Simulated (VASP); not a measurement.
A convergence study with VASP on WSi2 (space group no. 139 when undisturbed): a few settings are varied, all else stays as given below, so the limit is that of these other settings. One atom is moved off its site, so that forces are finite.

```yaml
crystal:
  lattice:
    - [-1.60018, 1.60018, 3.90326]
    - [1.60018, -1.60018, 3.90326]
    - [1.60018, 1.60018, -3.90326]
  atoms:
    - { symbol: Si, position: [0.67140, 0.67141, 0.00000] }
    - { symbol: Si, position: [0.33500, 0.33500, 0.00000] }
    - { symbol: W, position: [0.00000, 0.00000, 0.00000] }
```

Calculation: PBE GGA, VASP's PBE PAW potentials (set 64) (plane waves; VASP 6.6.1). The last row used: 300 eV cut-off, 14×14×14 Γ-centred mesh, Gaussian smearing of 0.10 eV, potentials Si W_sv.

```
setting      E (eV/atom)  pressure (GPa)  largest force (eV/Å)  irreducible k-points
-----------  -----------  --------------  --------------------  --------------------
NBANDS = 11          ___             ___                   ___                   244
NBANDS = 12      -8.2546            5.22                 0.580                   244
NBANDS = 13      -8.2546            5.21                 0.580                   244
NBANDS = 14      -8.2546            5.21                 0.580                   244
NBANDS = 15      -8.2546            5.20                 0.580                   244
NBANDS = 17      -8.2546            5.20                 0.580                   244
NBANDS = 21      -8.2546            5.19                 0.580                   244
NBANDS = 27      -8.2546            5.20                 0.580                   244
NBANDS = 43      -8.2546            5.22                 0.580                   244
```

Q: Fill in the missing entries.

A: 
- NBANDS = 11, E (eV/atom): -8.2458
- NBANDS = 11, pressure (GPa): 5.37
- NBANDS = 11, largest force (eV/Å): 0.682

VASP warned of too few bands at NBANDS = 11; NBANDS = 12.

Left out are rungs that failed or repeat a setting and relaxations that didn't move; long series are thinned to 24 rows.

The structure is a typed WSi2 crystal (space group no. 139). The cell was not relaxed at this level, it is distorted from the ideal structure.
